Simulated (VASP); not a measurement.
# SnI2 (I4/mmm) in VASP: settings compared

SnI2 is run at these levels: r2SCAN, HSE06; tasks: single point.

Everything below comes from runs of VASP 6.6.1. Logs are shortened: lines on timing, memory, paths and dates and some standing lists are left out, and cuts for length are marked.

### 1 The cell of the first run

It takes space group I4/mmm (No. 139, tetragonal). The conventional cell has a = 5.744 Å, b = 5.744 Å, c = 7.734 Å, α = 90.00°, β = 90.00°, γ = 90.00°. Sn (site symmetry 4/mmm) has 8 I at 3.46 Å within 4.6 Å. Within 4.6 Å of I (site symmetry -4m2) lie 4 Sn at 3.46 Å and 6 I at 3.87 to 4.06 Å.

### 2 Single point, r2SCAN (epitaxial xy strain +3.8%)

POSCAR reads:

```
SnI2
1.0
    0.0000000000      4.0615839286      3.8669672883
    4.0615839286      0.0000000000      3.8669672883
    4.0615839286      4.0615839286      0.0000000000
Sn I
1 2
Direct
    0.0000000000      0.0000000000      0.0000000000
    0.2500000000      0.2500000000      0.2500000000
    0.7500000000      0.7500000000      0.7500000000
```

INCAR.step1 reads:

```
PREC = Accurate ; ENCUT = 520
ISMEAR = 0 ; SIGMA = 0.01
LREAL = F ; LASPH = T
NELM = 100 ; NBANDS = 21
GGA = PE ; ALGO = Normal
EDIFF = 1E-4 ; LWAVE = T
LCHARG = F
```

INCAR.step2 reads:

```
PREC = Accurate ; ENCUT = 520
EDIFF = 1E-6 ; ISMEAR = 0
SIGMA = 0.01 ; LREAL = F
LASPH = T ; NELM = 100
ALGO = Normal ; ISIF = 2
LWAVE = F ; LCHARG = F
METAGGA = R2SCAN ; LMIXTAU = T
NBANDS = 21 ; ISTART = 1
```

KPOINTS reads:

```
Automatic mesh
0
Gamma
  6 6 6
```

Potentials or basis: VASP PAW PBE potentials, release 64 (Sn_d, I).

On the command line:

```sh
cat potpaw_PBE.64/Sn_d/POTCAR potpaw_PBE.64/I/POTCAR > POTCAR
cp INCAR.step1 INCAR
mpirun -np 1 vasp_std > vasp.out
cp INCAR.step2 INCAR
mpirun -np 1 vasp_std > vasp.out
```

OUTCAR:

```text
PREC = Accurate
   ENCUT = 520
   EDIFF = 1E-6
   ISMEAR = 0
   LREAL = F
   LASPH = T
   NELM = 100
   ISIF = 2
   METAGGA = R2SCAN
   ISTART = 1

 ion  position               nearest neighbor table
   1  0.000  0.000  0.000-   3 3.46   2 3.46   3 3.46   2 3.46   3 3.46   3 3.46   2 3.46   2 3.46

   2  0.250  0.250  0.250-   1 3.46   1 3.46   1 3.46   1 3.46
   3  0.750  0.750  0.750-   1 3.46   1 3.46   1 3.46   1 3.46

  LATTYP: Found a body centered tetragonal cell.
 ALAT       =     5.7439470765
 C/A-ratio  =     1.3464494839

  Lattice vectors:

 A1 = (   0.0000000000,  -4.0615839286,  -3.8669672883)
 A2 = (   0.0000000000,   4.0615839286,  -3.8669672883)
 A3 = (   4.0615839286,   0.0000000000,   3.8669672883)

Analysis of symmetry for initial positions (statically):
=====================================================================
 Subroutine PRICEL returns:
 Original cell was already a primitive cell.

 Routine SETGRP: Setting up the symmetry group for a
 body centered tetragonal supercell.

 Subroutine GETGRP returns: Found 16 space group operations
 (whereof 16 operations were pure point group operations)
 out of a pool of 16 trial point group operations.

The static configuration has the point symmetry D_4h.

Analysis of symmetry for dynamics (positions and initial velocities):
=====================================================================
 Subroutine PRICEL returns:
 Original cell was already a primitive cell.

 Routine SETGRP: Setting up the symmetry group for a
 body centered tetragonal supercell.

 Subroutine GETGRP returns: Found 16 space group operations
 (whereof 16 operations were pure point group operations)
 out of a pool of 16 trial point group operations.

The dynamic configuration has the point symmetry D_4h.

 Subroutine INISYM returns: Found 16 space group operations
 (whereof 16 operations are pure point group operations),
 and found     1 'primitive' translations

----------------------------------------------------------------------------------------

                                     Primitive cell

  volume of cell :     127.5826

  direct lattice vectors                    reciprocal lattice vectors
     0.000000000  4.061583929  3.866967288    -0.123104683  0.123104683  0.129300292
     4.061583929  0.000000000  3.866967288     0.123104683 -0.123104683  0.129300292
     4.061583929  4.061583929  0.000000000     0.123104683  0.123104683 -0.129300292

  length of vectors
     5.608021043  5.608021043  5.743947077     0.216859612  0.216859612  0.216859612

  position of ions in fractional coordinates (direct lattice)
     0.000000000  0.000000000  0.000000000
     0.250000000  0.250000000  0.250000000
     0.750000000  0.750000000  0.750000000

  ion indices of the primitive-cell ions
   primitive index   ion index
                 1           1
                 2           2
                 3           3

----------------------------------------------------------------------------------------

 KPOINTS: Automatic mesh

Automatic generation of k-mesh.
 Grid dimensions read from file:
 generate k-points for:    6    6    6

 Generating k-lattice:

  Cartesian coordinates                     Fractional coordinates (reciprocal lattice)
    -0.020517447  0.020517447  0.021550049     0.166666667  0.000000000  0.000000000
     0.020517447 -0.020517447  0.021550049     0.000000000  0.166666667  0.000000000
     0.020517447  0.020517447 -0.021550049    -0.000000000 -0.000000000  0.166666667

  Length of vectors
     0.036143269  0.036143269  0.036143269

  Shift w.r.t. Gamma in fractional coordinates (k-lattice)
     0.000000000  0.000000000  0.000000000

 Subroutine IBZKPT returns following result:
 ===========================================

 Found     30 irreducible k-points:

 Following reciprocal coordinates:
            Coordinates               Weight
  0.000000  0.000000  0.000000      1.000000
  0.166667 -0.000000  0.000000      8.000000
  0.333333 -0.000000  0.000000      8.000000
  0.500000 -0.000000  0.000000      4.000000
  0.166667  0.166667  0.000000      2.000000
  0.333333  0.166667  0.000000      8.000000
[... 16 lines left out ...]
  0.333333  0.000000  0.333333      4.000000
  0.500000 -0.000000  0.333333     16.000000
 [... further k-points ...]
   k-points           NKPTS =     30   k-points in BZ     NKDIM =     30   number of bands    NBANDS=     21
   number of dos      NEDOS =    301   number of ions     NIONS =      3
   total plane-waves  NPLWV =  84672
   dimension x,y,z NGX =    42 NGY =   42 NGZ =   48
   dimension x,y,z NGXF=    84 NGYF=   84 NGZF=   96
   ions per type =               1   2
   NGX,Y,Z   is equivalent  to a cutoff of  12.45, 12.45, 13.89 a.u.
   NGXF,Y,Z  is equivalent  to a cutoff of  24.90, 24.90, 27.79 a.u.
 SYSTEM =  unknown system
   PREC   = accura    normal or accurate (medium, high low for compatibility)
   ISTART =      1    job   : 0-new  1-cont  2-samecut
   ICHARG =      0    charge: 1-file 2-atom 10-const
   ISPIN  =      1    spin polarized calculation?
   LNONCOLLINEAR =      F non collinear calculations
   LSORBIT =      F    spin-orbit coupling
   LASPH  =      T    aspherical Exc in radial PAW
   ENCUT  =  520.0 eV  38.22 Ry    6.18 a.u.  10.43 10.43 10.68*2*pi/ulx,y,z
   NELM   =    100;   NELMIN=  2; NELMDL=  0     # of ELM steps
   EDIFF  = 0.1E-05   stopping-criterion for ELM
   LREAL  =      F    real-space projection
   EDIFFG = 0.1E-04   stopping-criterion for IOM
   NSW    =      0    number of steps for IOM
   IBRION =     -1    ionic relax: 0-MD 1-quasi-New 2-CG
   NFREE  =      0    steps in history (QN), initial steepest desc. (CG)
   ISIF   =      2    stress and relaxation
   ISYM   =      2    0-nonsym 1-usesym 2-fastsym
   POTIM  = 0.5000    time-step for ionic-motion
   TEBEG  =    0.0;   TEEND  =   0.0 temperature during run
   PSTRESS=    0.0 pullay stress
   NELECT =      28.0000    total number of electrons
   NUPDOWN=      -1.0000    fix difference up-down
   EMIN   =  10.00;   EMAX   =-10.00  energy-range for DOS
   EFERMI =   0.00;   METHOD = LEGACY
   ISMEAR =     0;   SIGMA  =   0.01  broadening in eV -4-tet -1-fermi 0-gaus
   EFERMI_NEDOS =   21; number of points for ismear=-14 and -15
   IALGO  =     38    algorithm
   IMIX   =      4    mixing-type and parameters
     AMIX     =   0.40;   BMIX     =  1.00
     AMIX_MAG =   1.60;   BMIX_MAG =  1.00
  volume/ion in A,a.u.               =      42.53       286.99
  Fermi-wavevector in a.u.,A,eV,Ry     =   0.987485  1.866076 13.267396  0.975126
  Thomas-Fermi vector in A             =   2.118942
   LORBIT       =      0    0 simple, 1 ext, 2 COOP (PROOUT), +10 PAW based schemes
   METAGGA = R2SCAN    functional components
   LHFCALC =     F    Hartree Fock is set to
   AEXX    =    0.0000 exact exchange contribution
   IVDW    =     0    specifies the selected vdW correction
   LEPSILON=     F    determine dielectric tensor
   LRPA    =     F    only Hartree local field effects (RPA)
 non-spin polarized calculation
 Gauss-broadening in eV      SIGMA  =   0.01
  energy-cutoff  :      520.00
  volume of cell :      127.58
 maximum number of plane-waves:      3463
 NGX is ok and might be reduce to    42
   NGX = 21   NGY = 21   NGZ = 21

 number of electron      27.9999997 magnetization

 Free energy of the ion-electron system (eV)
  ---------------------------------------------------
  ext. energy  EPLUGINS =         0.00000000
  ---------------------------------------------------
  free energy    TOTEN  =       -74.90182237 eV

  energy without entropy =      -74.90182237  energy(sigma->0) =      -74.90182237

 E-fermi :   2.7740     XC(G=0):  -8.4361

 val. band max:        2.6662660807   @ k =   0.5000   0.5000   0.0000
 cond. band min:       4.1583126379   @ k =   0.1667   0.1667   0.0000
 fundamental gap:      1.4920465571
 Fermi energy:         2.7740312639

 k-point     1 :       0.0000    0.0000    0.0000
  band No.  band energies     occupation
      1     -19.6477      2.00000
      2     -19.6450      2.00000
      3     -19.6450      2.00000
      4     -19.6443      2.00000
      5     -19.6424      2.00000
      6     -10.0784      2.00000
[... 13 lines left out ...]
     20       9.0396      0.00000
     21      12.6236      0.00000

 k-point     2 :       0.1667   -0.0000    0.0000
  band No.  band energies     occupation
      1     -19.6477      2.00000
      2     -19.6450      2.00000
      3     -19.6449      2.00000
      4     -19.6443      2.00000
      5     -19.6424      2.00000
      6      -9.9927      2.00000
[... 13 lines left out ...]
     20       9.4992      0.00000
     21      11.5259      0.00000

 k-point     3 :       0.3333   -0.0000    0.0000
  band No.  band energies     occupation
      1     -19.6477      2.00000
      2     -19.6452      2.00000
      3     -19.6448      2.00000
      4     -19.6442      2.00000
      5     -19.6424      2.00000
      6      -9.7599      2.00000
[... 13 lines left out ...]
     20      10.0516      0.00000
     21      11.5589      0.00000
[... 457 lines left out ...]
 k-point    23 :       0.3333    0.0000    0.3333
  band No.  band energies     occupation
      1     -19.6477      2.00000
      2     -19.6459      2.00000
      3     -19.6444      2.00000
      4     -19.6443      2.00000
      5     -19.6419      2.00000
      6      -9.7521      2.00000
[... 13 lines left out ...]
     20      10.8389      0.00000
     21      10.9573      0.00000

 k-point    24 :       0.5000   -0.0000    0.3333
  band No.  band energies     occupation
      1     -19.6477      2.00000
      2     -19.6459      2.00000
      3     -19.6444      2.00000
      4     -19.6442      2.00000
      5     -19.6419      2.00000
      6      -9.6108      2.00000
[... 13 lines left out ...]
     20      10.5869      0.00000
     21      11.0148      0.00000

 [... further k-points ...]

------------------------ aborting loop because EDIFF is reached ----------------------------------------

  FORCE on cell =-STRESS in cart. coord.  units (eV):
  Direction    XX          YY          ZZ          XY          YZ          ZX
  --------------------------------------------------------------------------------------
  -------------------------------------------------------------------------------------
  Total       -1.7829846     -1.7829846      0.0183480      0.0000000      0.0000000     -0.0000000
  in kB      -22.3906557    -22.3906557      0.2304139      0.0000000      0.0000000     -0.0000000
  external PRESSURE =     -14.8502992 kB  Pullay stress =       0.0000000 kB

 VOLUME and BASIS-vectors are now :
 -----------------------------------------------------------------------------
  energy-cutoff  :      520.00
  volume of cell :      127.58
      direct lattice vectors                 reciprocal lattice vectors
     0.000000000  4.061583929  3.866967288    -0.123104683  0.123104683  0.129300292
     4.061583929  0.000000000  3.866967288     0.123104683 -0.123104683  0.129300292
     4.061583929  4.061583929  0.000000000     0.123104683  0.123104683 -0.129300292

 POSITION                                       TOTAL-FORCE (eV/Angst)
 -----------------------------------------------------------------------------------
      0.00000      0.00000      0.00000         0.000000      0.000000      0.000000
      2.03079      2.03079      1.93348        -0.000000     -0.000000     -0.000000
      6.09238      6.09238      5.80045        -0.000000      0.000000      0.000000
 -----------------------------------------------------------------------------------
    total drift:                               -0.000000      0.000000      0.000000

  FREE ENERGIE OF THE ION-ELECTRON SYSTEM (eV)
  ---------------------------------------------------
  free  energy   TOTEN  =       -74.9018223693 eV

  energy  without entropy=      -74.9018223693  energy(sigma->0) =      -74.90182237
```

Run time: 3 min. Hardware: 1 thread of Intel Xeon 6975P-C (Granite Rapids), shared host; peak memory 0.35 GiB.

What came out:

* Free energy: -74.9018 eV
* Pressure: -1.5 GPa
* Band gap on the k mesh: 1.49 eV (least direct gap 1.69 eV)

Stress tensor (GPa, compression positive):
```
-2.24  0.00  0.00
 0.00 -2.24  0.00
 0.00  0.00  0.02
```

Caveat: the cell differs from its parent crystal (epitaxial xy strain +3.8%); the structure was generated, so it needn't be the stable form of SnI2; the PAW data sets were made with another functional, which shifts forces and pressure a little; spin-orbit coupling is left out, which moves the levels of the heavy elements. A k mesh can miss the band edges.

### 3 Single point, HSE06 (epitaxial xy strain +3.8%)

POSCAR is that of step 2.

INCAR.step1 reads:

```
SYSTEM = SnI2
PREC = Accurate
ENCUT = 520
EDIFF = 1E-5
ISMEAR = 0
SIGMA = 0.01
LREAL = .FALSE.
LASPH = .TRUE.
NELM = 100
ALGO = Normal
ISIF = 2
LWAVE = .TRUE.
NBANDS = 21
GGA = PE
```

INCAR.step2 reads:

```
SYSTEM = SnI2
PREC = Accurate
ENCUT = 520
EDIFF = 1E-6
ISMEAR = 0
SIGMA = 0.01
LREAL = .FALSE.
LASPH = .TRUE.
NELM = 100
ALGO = Normal
ISIF = 2
LWAVE = .FALSE.
LCHARG = .TRUE.
GGA = PE
LHFCALC = .TRUE.
HFSCREEN = 0.2079
PRECFOCK = Normal
LELF = .TRUE.
LVHAR = .TRUE.
NBANDS = 21
ISTART = 1
```

KPOINTS reads:

```
Automatic mesh
0
G
  4 4 4
  0 0 0
```

Potentials or basis: VASP PAW PBE potentials, release 64 (Sn_d, I).

On the command line:

```sh
cat potpaw_PBE.64/Sn_d/POTCAR potpaw_PBE.64/I/POTCAR > POTCAR
cp INCAR.step1 INCAR
mpirun -np 1 vasp_std > vasp.out
cp INCAR.step2 INCAR
mpirun -np 1 vasp_std > vasp.out
```

Run time: 37 min. Hardware: 1 thread of Intel Xeon 6975P-C (Granite Rapids), shared host; peak memory 0.42 GiB.

Results (log left out):

```yaml
Free_energy: -9.6896 eV
Pressure: -1.7 GPa
Band_gap_on_the_k_mesh: 1.84 eV (least direct gap 2.06 eV)
```

Stress tensor (GPa, compression positive):
```
-2.40  0.00  0.00
 0.00 -2.40  0.00
 0.00  0.00 -0.25
```

Levels at points of the mesh, in eV from the valence-band top:
```
           k point  band 10  band 11  band 12  band 13  band 14  band 15  band 16  band 17  band 18  band 19
(0.00, 0.00, 0.00)    -2.48    -2.48    -1.65    -1.65    -1.14     2.18     2.27     2.27     6.19     6.37
(0.50, 0.00, 0.00)    -2.56    -2.49    -1.96    -1.93    -0.52     3.23     3.47     3.84     7.04     7.61
(0.50, 0.50, 0.00)    -3.69    -1.96    -0.65    -0.65     0.00     2.06     4.19     4.19     6.30     7.78
(0.50, 0.00, 0.50)    -3.52    -1.64    -0.77    -0.34    -0.30     2.16     3.89     4.16     6.20     7.78
```

Caveat: the cell differs from its parent crystal (epitaxial xy strain +3.8%); the structure was generated, so it needn't be the stable form of SnI2; the PAW data sets were made with another functional, which shifts forces and pressure a little; spin-orbit coupling is left out, which moves the levels of the heavy elements. A k mesh can miss the band edges.
